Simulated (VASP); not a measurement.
A convergence study with VASP on SnO (litharge): a few settings are varied, all else stays as given below, so the limit is that of these other settings. The cell's lengths are 1 % over those of the tabulated start and one atom is moved, so it is off equilibrium.

```
SnO
1.0
    3.83800     0.00000     0.00000
    0.00000     3.83800     0.00000
    0.00000     0.00000     4.88840
Sn O
2 2
Cartesian
  1.91900   0.00000   3.72496
  0.00000   1.91900   1.16344
  1.91900   1.91900   0.00000
  0.06060   0.00000   0.00000
```

Calculation: PBE GGA, VASP's PBE PAW potentials (set 64) (plane waves; VASP 6.6.1). The last row used: 900 eV cut-off, 5×5×4 Γ-centred mesh, Gaussian smearing of 0.050 eV, potentials Sn_d O_h.

Unless said otherwise, spin-orbit coupling is left out, though it shifts the bands of the heavy elements here. Gaps are read on the run's mesh, which can miss a band edge. Energies of different potentials or hybrids have different zeros.

```
setting                       E (eV/atom)  pressure (GPa)  largest force (eV/Å)  gap on the mesh (eV)  plane waves
----------------------------  -----------  --------------  --------------------  --------------------  -----------
ENCUT = 300, POTCAR Sn_d O        -5.7430          -19.29                 0.411                 0.532          862
ENCUT = 400, POTCAR Sn_d O        -5.6829           -0.89                 0.474                 0.557         1328
ENCUT = 520, POTCAR Sn_d O        -5.6735            1.84                 0.467                 0.560         1954
ENCUT = 700, POTCAR Sn_d O        -5.6762            1.75                 0.467                 0.560         3073
ENCUT = 900, POTCAR Sn_d O        -5.6768            1.94                 0.467                 0.561         4448
ENCUT = 300, POTCAR Sn O          -5.7812          -19.54                 0.452                 0.534          862
ENCUT = 400, POTCAR Sn O          -5.7139           -1.56                 0.488                 0.558         1328
ENCUT = 520, POTCAR Sn O       (withheld)      (withheld)            (withheld)                 0.561         1954
ENCUT = 700, POTCAR Sn O          -5.7067            1.05                 0.479                 0.562         3073
ENCUT = 900, POTCAR Sn O          -5.7073            1.21                 0.478                 0.562         4448
ENCUT = 300, POTCAR Sn_d O_s      -5.6721            0.71                 0.470                 0.560          862
ENCUT = 400, POTCAR Sn_d O_s      -5.6717            1.78                 0.471                 0.559         1328
ENCUT = 520, POTCAR Sn_d O_s   (withheld)      (withheld)                 0.471                 0.560         1954
ENCUT = 700, POTCAR Sn_d O_s      -5.6745            1.96                 0.471                 0.560         3073
ENCUT = 900, POTCAR Sn_d O_s      -5.6747            1.99                 0.471                 0.560         4448
ENCUT = 300, POTCAR Sn_d O_h      -5.0790         -107.82                 1.148                 0.131          862
ENCUT = 400, POTCAR Sn_d O_h      -5.2679          -68.95                 0.710                 0.345         1328
ENCUT = 520, POTCAR Sn_d O_h      -5.5592          -29.29                 0.393                 0.540         1954
ENCUT = 700, POTCAR Sn_d O_h      -5.6680           -3.78                 0.457                 0.556         3073
ENCUT = 900, POTCAR Sn_d O_h      -5.6770            1.64                 0.466                 0.560         4448
```

Fill in the missing entries.

- ENCUT = 520, POTCAR Sn_d O_s, E (eV/atom): -5.6741
- ENCUT = 520, POTCAR Sn_d O_s, pressure (GPa): 1.82
- ENCUT = 520, POTCAR Sn O, E (eV/atom): -5.7043
- ENCUT = 520, POTCAR Sn O, pressure (GPa): 1.18
- ENCUT = 520, POTCAR Sn O, largest force (eV/Å): 0.481

Left out are rungs that failed or repeat a setting and relaxations that didn't move; long series are thinned to 24 rows.

The compound is SnO in the litharge structure. The cell was not relaxed at this level, it is distorted from the ideal structure.
